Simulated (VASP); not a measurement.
# SbP with BLYP + D3(BJ): from relaxation to properties, part 3 of 4

Aim: relax SbP, then compute properties on the relaxed cell. The cell is invented: it takes the structure of COD entry 9001315, SbAs (space group 166 there), with some of its atoms replaced by other elements, volume scaled by an estimate. It may not be a known or stable phase.

VASP 6.6.1; BLYP with D3(BJ); plane waves and PAW (Sb, P); invented cell.

Still holding for the runs below: The k-mesh is coarse for a metal.

So far. Step 5 (Band structure (BLYP + D3(BJ))): There is no gap at this level. Step 6 (Density of states (BLYP + D3(BJ))): The finer mesh and the other smearing move the Fermi level by -0.29 eV from the 6×6×6 run, one measure of the sampling error in the zero of the bands above. Of the states within 0.3 eV of the Fermi level, the largest shares in the PAW spheres are Sb p 23 %, P p 15 % and Sb s 6 %. The relaxed cell has a = 3.963, c = 9.685 Å (conventional setting).

### 7. Field gradients at the nuclei (BLYP + D3(BJ))

Field gradients probe how far the charge around each nucleus departs from cubic symmetry; LASPH keeps the non-spherical terms inside the spheres.

INCAR

```
SYSTEM = SbP
PREC = Accurate
ENCUT = 400
EDIFF = 1E-07
NELM = 100
ISMEAR = 0
SIGMA = 0.05
LREAL = .FALSE.
ALGO = Normal
GGA = B5
ALDAX = 1
AGGAX = 1
AGGAC = 1
ALDAC = 0
IVDW = 12
VDW_S6 = 1
VDW_S8 = 2.6996
VDW_A1 = 0.4298
VDW_A2 = 4.2359
LORBIT = 11
LWAVE = .FALSE.
LCHARG = .FALSE.
LEFG = .TRUE.
LASPH = .TRUE.
```

POSCAR

```
SbP
1.0
    1.9815524915      1.1440496846      3.2284667038
   -1.9815524915      1.1440496846      3.2284667038
    0.0000000000     -2.2880993691      3.2284667038
Sb P
1 1
Direct
    0.5000000000      0.5000000000      0.5000000000
    0.0000000000      0.0000000000      0.0000000000
```

KPOINTS

```
Automatic mesh
0
Gamma
6 6 6
0 0 0
```

Potentials, in the order of the species: Sb and P (PBE family, release 64).

Run with:

```bash
$ mpirun -np 1 vasp_std
```

The program printed:

```text
[... set-up lines as in an earlier step ...]
 entering main loop
       N       E                     dE             d eps       ncg     rms          rms(c)
DAV:   1     0.263899626413E+02    0.26390E+02   -0.34206E+03   576   0.715E+02
DAV:   2    -0.654820955488E+01   -0.32938E+02   -0.32593E+02   854   0.114E+02
DAV:   3    -0.779015234726E+01   -0.12419E+01   -0.12394E+01   745   0.248E+01
DAV:   4    -0.779860264797E+01   -0.84503E-02   -0.84449E-02   747   0.234E+00
DAV:   5    -0.779865300359E+01   -0.50356E-04   -0.50351E-04   711   0.160E-01    0.391E+00
DAV:   6    -0.753756879717E+01    0.26108E+00   -0.11739E+00   594   0.488E+00    0.237E+00
DAV:   7    -0.754681006263E+01   -0.92413E-02   -0.10685E-01   619   0.207E+00    0.113E+00
DAV:   8    -0.754902178638E+01   -0.22117E-02   -0.12364E-02   621   0.650E-01    0.355E-01
DAV:   9    -0.754926409048E+01   -0.24230E-03   -0.35583E-03   634   0.386E-01    0.786E-02
DAV:  10    -0.754926671429E+01   -0.26238E-05   -0.17352E-04   672   0.106E-01    0.354E-02
DAV:  11    -0.754928461879E+01   -0.17905E-04   -0.41509E-05   605   0.555E-02    0.965E-03
DAV:  12    -0.754928418781E+01    0.43098E-06   -0.30611E-06   806   0.108E-02    0.397E-03
DAV:  13    -0.754928442459E+01   -0.23679E-06   -0.23257E-07   456   0.359E-03    0.995E-04
DAV:  14    -0.754928443104E+01   -0.64436E-08   -0.28630E-08   318   0.134E-03
ion   1
     0.0000000     0.0000000    -0.0000000    -0.0045038    -0.0000000     0.0000015
     0.0000576     0.0000000    -0.0000000    -0.0045038    -0.0000000     0.0000015
     0.0000793     0.0000000    -0.0000000    -0.0045038    -0.0000000     0.0000015
     0.0001092     0.0000000    -0.0000000    -0.0045038    -0.0000000     0.0000015
     0.0001504     0.0000000    -0.0000000    -0.0045038    -0.0000000     0.0000015

     0.0000000     0.0000000    -0.0000007    -0.1331415    -0.0000000     0.0001991
     0.0000576     0.0000000    -0.0000007    -0.1331334    -0.0000000     0.0001991
     0.0000793     0.0000000    -0.0000007    -0.1331299    -0.0000000     0.0001991
     0.0001092     0.0000000    -0.0000007    -0.1331249    -0.0000000     0.0001990
     0.0001504     0.0000000    -0.0000007    -0.1331179    -0.0000000     0.0001990

ion   2
     0.0000000    -0.0000000     0.0000000     0.0283748     0.0000000     0.0000048
     0.0000365    -0.0000000     0.0000000     0.0283748     0.0000000     0.0000048
     0.0000503    -0.0000000     0.0000000     0.0283748     0.0000000     0.0000048
     0.0000692    -0.0000000     0.0000000     0.0283748     0.0000000     0.0000048
     0.0000953    -0.0000000     0.0000000     0.0283748     0.0000000     0.0000048

     0.0000000    -0.0000000     0.0000000     0.5400159     0.0000000     0.0000717
     0.0000365    -0.0000000     0.0000000     0.5400147     0.0000000     0.0000717
     0.0000503    -0.0000000     0.0000000     0.5400139     0.0000000     0.0000717
     0.0000692    -0.0000000     0.0000000     0.5400126     0.0000000     0.0000717
     0.0000953    -0.0000000     0.0000000     0.5400105     0.0000000     0.0000717

   1 F= -.96940450E+01 E0= -.96929225E+01  d E =-.224497E-02
```

Elapsed: 11 s, on 1 MPI rank of Intel Xeon 6975P-C (Granite Rapids), shared host; peak memory 0.16 GiB.

Parts of OUTCAR (step 7):

```text
   NELECT =      10.0000    total number of electrons

 E-fermi :   8.9929

 k-point     1 :       0.0000    0.0000    0.0000
  band No.  band energies     occupation
      1      -5.3313      2.00000
      2       4.5923      2.00000
      3       6.5764      2.00000
      4       6.5764      2.00000
      5       6.6048      2.00000
      6      12.6155      0.00000
      7      12.6267      0.00000
      8      12.6267      0.00000
      9      13.8555      0.00000

 Edisp (eV)   -2.14476

  Total      -0.00861    -0.00861    -0.01059    -0.00000    -0.00000     0.00000
  in kB      -0.31424    -0.31424    -0.38638    -0.00000    -0.00000     0.00000
  external pressure =       -0.34 kB  Pullay stress =        0.00 kB

  FREE ENERGIE OF THE ION-ELECTRON SYSTEM (eV)
  ---------------------------------------------------
  free  energy   TOTEN  =        -9.6940450119 eV

  energy  without entropy=       -9.6918000369  energy(sigma->0) =       -9.69292252

 Electric field gradients after diagonalization (V/A^2)
 (convention: |V_zz| > |V_xx| > |V_yy|)
----------------------------------------------------------------------
 ion       V_xx      V_yy      V_zz     asymmetry (V_yy - V_xx)/ V_zz
----------------------------------------------------------------------
   1      -0.083    -0.083     0.166       0.003
   2       0.344     0.344    -0.688       0.000
----------------------------------------------------------------------

[... 10 parts as in an earlier step ...]

[... 8 further parts left out ...]
```

Numbers from this step:

* SCF cycles: 14
* irreducible k-points: 32
* free energy (TOTEN): -9.694 eV
* Fermi energy: 8.993 eV
* pressure: -0.03383 GPa

Electric field gradients, by row:

```tsv
atom	Vxx (V/Å²)	Vyy (V/Å²)	Vzz (V/Å²)	asymmetry
Sb1	-0.083	-0.083	0.166	0.003
P2	0.344	0.344	-0.688	0
```

The largest gradient, -0.69 V/Å², sits on P2; the stable nuclei of P have no quadrupole moment in their ground state, so NMR and NQR don't see it.

### 8. Vibrations at Γ (BLYP + D3(BJ))

Zone-centre modes test whether the atoms sit at a minimum within this cell. IBRION = 6 takes the force constants from differences of forces between displaced cells, so the forces must be tight.

Changes to INCAR since step 7:

```diff
@@ -3,3 +3,3 @@
 ENCUT = 400
-EDIFF = 1E-07
+EDIFF = 1E-08
 NELM = 100
@@ -22,3 +22,6 @@
 LCHARG = .FALSE.
-LEFG = .TRUE.
-LASPH = .TRUE.
+IBRION = 6
+NFREE = 2
+POTIM = 0.015
+ISIF = 2
+NSW = 1
```

POSCAR is that of step 7.

KPOINTS is that of step 7.

Run with:

```bash
$ mpirun -np 1 vasp_std
```

The program printed:

```text
[... set-up lines as in an earlier step ...]
 entering main loop
       N       E                     dE             d eps       ncg     rms          rms(c)
[... 11 cycles as in an earlier step ...]
DAV:  12    -0.754928305087E+01    0.42995E-06   -0.30611E-06   806   0.108E-02    0.397E-03
DAV:  13    -0.754928328830E+01   -0.23743E-06   -0.23641E-07   622   0.359E-03    0.966E-04
DAV:  14    -0.754928329111E+01   -0.28104E-08   -0.28625E-08   488   0.121E-03
   1 F= -.96940439E+01 E0= -.96929214E+01  d E =-.224495E-02
 Found     4 degrees of freedom:
 Finite differences POTIM= 0.01500 DOF=   4
 bond charge predicted
       N       E                     dE             d eps       ncg     rms          rms(c)
DAV:   1    -0.754973940919E+01   -0.45612E-03   -0.71435E-02  1277   0.171E+00    0.850E-02
DAV:   2    -0.754988199242E+01   -0.14258E-03   -0.13996E-03  1622   0.307E-01    0.371E-02
DAV:   3    -0.754989402786E+01   -0.12035E-04   -0.29445E-05  1449   0.443E-02    0.142E-02
DAV:   4    -0.754989751954E+01   -0.34917E-05   -0.47851E-06  1415   0.182E-02    0.348E-03
DAV:   5    -0.754989751181E+01    0.77296E-08   -0.60560E-07  1466   0.514E-03    0.888E-04
DAV:   6    -0.754989751399E+01   -0.21876E-08   -0.52382E-08  1311   0.185E-03
   2 F= -.96946619E+01 E0= -.96935670E+01  d E =-.218988E-02
[...]
3 F= -.96946619E+01 E0= -.96935670E+01  d E =-.218986E-02
[...]
4 F= -.96946071E+01 E0= -.96934860E+01  d E =-.224218E-02
[...]
5 F= -.96946071E+01 E0= -.96934860E+01  d E =-.224218E-02
[...]
6 F= -.96946615E+01 E0= -.96935665E+01  d E =-.218982E-02
[...]
7 F= -.96946615E+01 E0= -.96935665E+01  d E =-.218985E-02
[...]
8 F= -.96946066E+01 E0= -.96934855E+01  d E =-.224218E-02
 Finite differences progress:
  Degree of freedom:   4/  4
  Displacement:        1/  2
  Total:               7/  8
 bond charge predicted
       N       E                     dE             d eps       ncg     rms          rms(c)
DAV:   1    -0.754819144291E+01    0.16509E-02   -0.56486E-01   603   0.431E+00    0.231E-01
DAV:   2    -0.754994018583E+01   -0.17487E-02   -0.18082E-02   724   0.109E+00    0.762E-02
DAV:   3    -0.754983609837E+01    0.10409E-03   -0.35812E-04   652   0.137E-01    0.372E-02
DAV:   4    -0.754984288847E+01   -0.67901E-05   -0.14880E-04   683   0.835E-02    0.142E-02
DAV:   5    -0.754984275613E+01    0.13234E-06   -0.40821E-05   648   0.423E-02    0.872E-03
DAV:   6    -0.754984227888E+01    0.47725E-06   -0.46118E-06   643   0.149E-02    0.416E-03
DAV:   7    -0.754984229259E+01   -0.13705E-07   -0.40019E-07   641   0.578E-03    0.886E-04
DAV:   8    -0.754984229653E+01   -0.39440E-08   -0.29023E-08   565   0.130E-03
   9 F= -.96946066E+01 E0= -.96934855E+01  d E =-.224217E-02
 Finite differences progress:
  Degree of freedom:   4/  4
  Displacement:        2/  2
  Total:               8/  8
```

Elapsed: 70 s, on 1 MPI rank; peak memory 0.2 GiB.

OUTCAR, selected parts (step 8):

```text
   NELECT =      10.0000    total number of electrons

 Edisp (eV)   -2.14476

 E-fermi :   8.9909

 k-point     1 :       0.0000    0.0000    0.0000
  band No.  band energies     occupation
      1      -5.3312      2.00000
      2       4.5931      2.00000
      3       6.5766      2.00000
      4       6.5766      2.00000
      5       6.6058      2.00000
      6      12.6110      0.00000
      7      12.6257      0.00000
      8      12.6257      0.00000
      9      13.8561      0.00000

 Edisp (eV)   -2.14476

  Total      -0.01104    -0.01104     0.01700     0.00000     0.00000     0.00000
  in kB      -0.40280    -0.40280     0.62035     0.00000     0.00000     0.00000
  external pressure =       -0.06 kB  Pullay stress =        0.00 kB

 POSITION                                       TOTAL-FORCE (eV/Angst)
 -----------------------------------------------------------------------------------
      0.00000      0.00000      4.84270         0.000000      0.000000      0.078757
      0.00000      0.00000     -0.01500         0.000000     -0.000000     -0.078757
 -----------------------------------------------------------------------------------
    total drift:                               -0.000000      0.000000      0.000062

  FREE ENERGIE OF THE ION-ELECTRON SYSTEM (eV)
  ---------------------------------------------------
  free  energy   TOTEN  =        -9.6946066237 eV

  energy  without entropy=       -9.6923644568  energy(sigma->0) =       -9.69348554

 Eigenvectors and eigenvalues of the dynamical matrix
 ----------------------------------------------------

   1 f  =    0.000354 THz     0.002225 2PiTHz    0.011810 cm-1     0.001464 meV
             X         Y         Z           dx          dy          dz
      0.000000  0.000000  4.842700    -0.892402   -0.029088   -0.000000
      0.000000  0.000000  0.000000    -0.450064   -0.014670   -0.000000

   2 f  =    0.000354 THz     0.002225 2PiTHz    0.011810 cm-1     0.001464 meV
             X         Y         Z           dx          dy          dz
      0.000000  0.000000  4.842700     0.029088   -0.892402   -0.000000
      0.000000  0.000000  0.000000     0.014670   -0.450064   -0.000000

   3 f  =    0.000144 THz     0.000906 2PiTHz    0.004811 cm-1     0.000596 meV
             X         Y         Z           dx          dy          dz
      0.000000  0.000000  4.842700     0.000000    0.000000   -0.892846
      0.000000  0.000000  0.000000    -0.000000    0.000000   -0.450363

   4 f/i=    7.208884 THz    45.294751 2PiTHz  240.462473 cm-1    29.813534 meV
             X         Y         Z           dx          dy          dz
      0.000000  0.000000  4.842700    -0.000000    0.000000   -0.450363
      0.000000  0.000000  0.000000    -0.000000   -0.000000    0.892846

   5 f/i=    7.518308 THz    47.238921 2PiTHz  250.783752 cm-1    31.093208 meV
             X         Y         Z           dx          dy          dz
      0.000000  0.000000  4.842700     0.000000   -0.450303   -0.000000
      0.000000  0.000000  0.000000     0.000000    0.892876    0.000000

   6 f/i=    7.518309 THz    47.238928 2PiTHz  250.783792 cm-1    31.093213 meV
             X         Y         Z           dx          dy          dz
      0.000000  0.000000  4.842700    -0.450303    0.000000   -0.000000
      0.000000  0.000000  0.000000     0.892876    0.000000   -0.000000

 ELASTIC MODULI CONTR FROM IONIC RELAXATION (kBar)
 Direction    XX          YY          ZZ          XY          YZ          ZX
 --------------------------------------------------------------------------------
 XX           0.0000      0.0000      0.0000      0.0000      0.0000      0.0000
 YY           0.0000      0.0000      0.0000      0.0000      0.0000      0.0000
 ZZ           0.0000      0.0000      0.0000      0.0000      0.0000      0.0000
 XY           0.0000      0.0000      0.0000      0.0000      0.0000      0.0000
 YZ           0.0000      0.0000      0.0000      0.0000      0.0000      0.0000
 ZX           0.0000      0.0000      0.0000      0.0000      0.0000      0.0000
 --------------------------------------------------------------------------------

[... 8 parts as in an earlier step ...]

[... 9 further parts left out ...]
```

CONTCAR:

```
SbP
   1.00000000000000
     1.9815524915000000    1.1440496845999999    3.2284667038000001
    -1.9815524915000000    1.1440496845999999    3.2284667038000001
     0.0000000000000000   -2.2880993690999998    3.2284667038000001
  Sb              P
     1     1
Direct
     0.5000000000000000    0.5000000000000000    0.5000000000000000
    -0.0015487228020788   -0.0015487228020788   -0.0015487228021465
```

The last energy, forces, stress and levels in OUTCAR belong to the last displaced cell, not to the cell of POSCAR.

This step gave:

```
pressure of the cell      : -0.03384 GPa
largest force of the cell : 0 eV/Å
```

Modes at Γ, with each element's share of the kinetic energy (negative means imaginary):

```tsv
mode	frequency (cm⁻¹)	symmetry	Sb %	P %
1	-250.8	Eu	20	80
2	-250.8	Eu	20	80
3	-240.5	A2u	20	80
4	0.0	acoustic	80	20
5	0.0	acoustic	80	20
6	0.0	acoustic	80	20
```

Displacements in mode 1 (-250.8 cm⁻¹), the largest set to 1:
```
Sb1 -0.25  0.00  0.00
P2   1.00  0.00  0.00
```

Displacements in mode 3 (-240.5 cm⁻¹), the largest set to 1:
```
Sb1  0.00  0.00 -0.25
P2   0.00  0.00  1.00
```

The three acoustic modes come out at zero, but 3 optical modes are imaginary, so the cell is a saddle point and not a minimum. By the characters of their eigenvectors the optical modes sort into (cm⁻¹) infrared active: Eu 251i, A2u 240i.

(Part 3 of 4 ends here.)

[Lines on the potential files, build, host, timing and source positions are cut from VASP's logs without a mark.]

[Logs are printed without paths, hosts, clocks, repeated set-up lines and the standing remarks that a program may print on its own settings, such as how far it seeks lower states.]

[Hosts, paths, dates, database ids (printed as entryN), source tags and the programs' standing remarks are cut or masked in the printed files.]

[A measured line is paired with the nearest computed mode of its activity, which favours agreement.]

[In band tables of VASP the shares of atoms and orbitals are scaled to a sum of 1 inside the atoms' spheres.]
